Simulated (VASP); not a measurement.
VASP runs on Ta2Co (space group I4/mcm) share one base input (PBEsol GGA, plane waves, VASP's PBE PAW potentials (set 64)) and change the settings named in each case.

**POSCAR**
```
Ta2Co
4.9672250
 -0.6124425610   0.6124425610   0.4998283750
  0.6124425610  -0.6124425610   0.4998283750
  0.6124425610   0.6124425610  -0.4998283750
Ta Co
4 2
direct
  0.1613500000   0.6613500000   0.8227000000
  0.8386500000   0.3386500000   0.1773000000
  0.6613500000   0.8386500000   0.5000000000
  0.3386500000   0.1613500000   0.5000000000
  0.7500000000   0.7500000000   0.0000000000
  0.2500000000   0.2500000000   0.0000000000
```

### KPOINTS
```
Automatic mesh
0
Gamma
6 6 6
0 0 0
```

INCAR:
```
ALGO = Normal
ISMEAR = -1
NELM = 100   # most electronic steps
PREC = Accurate
LCHARG = .False.
SIGMA = 0.1
SYSTEM = Ta2Co
EDIFF = 1E-6
LMAXMIX = 6   # l cut-off of mixed one-centre charges
ISIF = 2   # forces and stress, cell fixed
GGA = PS   # PBEsol
LREAL = .False.   # projection in real space or not
LWAVE = .False.
ENCUT = 300
LASPH = .True.   # aspherical one-centre terms
```

POTCAR, in this order: Ta_pv Co (PBE.64 set). Program: vasp_std.

| change | E(σ→0) (eV/atom) | pressure (GPa) | largest force (eV/Å) | −TS (eV) |
|---|---|---|---|---|
| base run | -11.2158 | -4.33 | 0.007 | -0.1771 |
| GGA removed, POTCAR Ta_pv Co (LDA.64 set) | -11.5394 | -9.58 | 0.027 | -0.1765 |
| GGA_COMPAT = .FALSE., LNONCOLLINEAR = .TRUE., LSORBIT = .TRUE., MAGMOM = 0.0 0.0 0.0 0.0 0.0 0.0 0.0 0.0 0.0 0.0 0.0 0.0 0.0 0.0 0.0 0.0 0.0 0.0, program vasp_ncl | -11.6980 | [?] | [?] | [?] |
| KPOINTS 5×5×5 Γ-centred mesh | -11.2162 | -4.31 | 0.006 | -0.1754 |

Task: Complete the blanks.

Result: 
- GGA_COMPAT = .FALSE., LNONCOLLINEAR = .TRUE., LSORBIT = .TRUE., MAGMOM = 0.0 0.0 0.0 0.0 0.0 0.0 0.0 0.0 0.0 0.0 0.0 0.0 0.0 0.0 0.0 0.0 0.0 0.0, program vasp_ncl, pressure (GPa): -4.25
- GGA_COMPAT = .FALSE., LNONCOLLINEAR = .TRUE., LSORBIT = .TRUE., MAGMOM = 0.0 0.0 0.0 0.0 0.0 0.0 0.0 0.0 0.0 0.0 0.0 0.0 0.0 0.0 0.0 0.0 0.0 0.0, program vasp_ncl, largest force (eV/Å): 0.004
- GGA_COMPAT = .FALSE., LNONCOLLINEAR = .TRUE., LSORBIT = .TRUE., MAGMOM = 0.0 0.0 0.0 0.0 0.0 0.0 0.0 0.0 0.0 0.0 0.0 0.0 0.0 0.0 0.0 0.0 0.0 0.0, program vasp_ncl, −TS (eV): -0.1767 (the same as the base run within the k-mesh error, since the 5×5×5 mesh moves it by more)

Energies of different potentials or functionals have different zeros.  Unless said otherwise, spin-orbit coupling is left out, though it shifts the bands of the heavy elements here. At 300 eV the pressure can carry a Pulay error.

Left out are runs that ran out of time, are held back, or changed the cell or the kind of run, fixed moments of cells without a moment, rows past the twelfth, gaps on odd meshes, pressures of charged cells and columns that move by less than the noise.

The structure comes from a computed database's Ta2Co entry (I4/mcm); how it stands against other phases isn't given here. The cell was not relaxed at this level.
